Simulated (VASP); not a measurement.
An input for Quantum ESPRESSO's pw.x (written as the equivalent of a VASP run, and not itself run):

```
&CONTROL
  calculation = 'vc-relax'
  pseudo_dir = './pseudo'
  outdir = './out'
  tprnfor = .true.
  tstress = .true.
  nstep = 60
  forc_conv_thr = 0.00039
/
&SYSTEM
  ibrav = 0
  nat = 2
  ntyp = 2
  ecutwfc = 86
  occupations = 'smearing'
  smearing = 'methfessel-paxton'
  degauss = 0.00735
  input_dft = 'vdw-df-cx'
/
&ELECTRONS
  conv_thr = 7.3e-08
  electron_maxstep = 100
/
&IONS
/
&CELL
/
ATOMIC_SPECIES
  Hg 200.592 Hg.upf
  Se 78.971 Se.upf
CELL_PARAMETERS angstrom
    -0.0000000    3.0874226    3.0874226
     3.0874226    0.0000000    3.0874226
     3.0874226    3.0874226    0.0000000
ATOMIC_POSITIONS crystal
  Hg   0.0000000  0.0000000  0.0000000
  Se   0.2500000  0.2500000  0.2500000
K_POINTS automatic
  9 9 9 0 0 0
```

Problem. Write the VASP files for the same calculation (vdW-DF-cx).

Solution. Several could match; the one computed here: 
POSCAR:
```
HgSe
1
   -0.0000000000     3.0874225898     3.0874225898
    3.0874225898     0.0000000000     3.0874225898
    3.0874225898     3.0874225898     0.0000000000
Hg Se
1 1
Direct
  0.0000000000   0.0000000000   0.0000000000
  0.2500000000   0.2500000000   0.2500000000
```

INCAR:
```
AGGAC = 0.0
ALGO = Normal
EDIFF = 1E-6
EDIFFG = -0.01
ENCUT = 520
GGA = CX
IBRION = 2
ISIF = 3
ISMEAR = 1
LASPH = .TRUE.
LCHARG = .FALSE.
LMAXMIX = 6
LREAL = .FALSE.
LUSE_VDW = .TRUE.
LWAVE = .FALSE.
NELM = 100
NSW = 60
PREC = Accurate
SIGMA = 0.1
SYSTEM = HgSe
```

File KPOINTS:
```
Automatic mesh
0
Gamma
9 9 9
0 0 0
```

POTCAR, in this order: Hg Se (PBE.64 set). Program: vasp_std.

What does not carry over: the potentials are each code's own (VASP's PAW set, PseudoDojo norm-conserving files in pw.x), so ENCUT and ecutwfc are chosen apart and not converted; conv_thr bounds pw.x's estimated SCF error, while EDIFF bounds the energy change between steps; forc_conv_thr acts on force components and is met together with etot_conv_thr.

The compound is HgSe in the zinc blende structure. It was relaxed first. The start is the result of an earlier pass.
